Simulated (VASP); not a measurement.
```xyz
6
Lattice="4.7613 0.0000 0.0000 0.0000 4.7706 0.0000 0.0000 0.0000 3.2083" Properties=species:S:1:pos:R:3 pbc="T T T"
Sn     2.3806     2.3853     1.6042
Sn     4.7613     0.0000     0.0000
O      1.4443     1.4710     0.0000
O      3.3170     3.2996     0.0000
O      3.8250     0.9143     1.6042
O      0.9363     3.8563     1.6042
```

Computed with r2SCAN meta-GGA, VASP's PBE PAW potentials (set 64) (plane waves; VASP). Run with 520 eV cut-off, 5×5×8 Γ-centred mesh, tetrahedra with Blöchl corrections, potentials Sn_d O.

The cores are frozen, which limits the accuracy of field gradients.

**Question.** Give the principal components of the electric field gradient (V/Å²) and the asymmetry η at each nucleus.

**Answer.** 
| atom | Vxx | Vyy | Vzz | η |
|---|---|---|---|---|
| Sn1 | -49.0 | -4.6 | 53.6 | 0.83 |
| Sn2 | -49.0 | -4.6 | 53.6 | 0.83 |
| O3 | 58.4 | 47.1 | -105.5 | 0.11 |
| O4 | 58.4 | 47.1 | -105.5 | 0.11 |
| O5 | 58.4 | 47.1 | -105.5 | 0.11 |
| O6 | 58.4 | 47.1 | -105.5 | 0.11 |

The structure comes from a computed database's SnO2 entry (Pnnm); how it stands against other phases isn't given here. It was relaxed first.
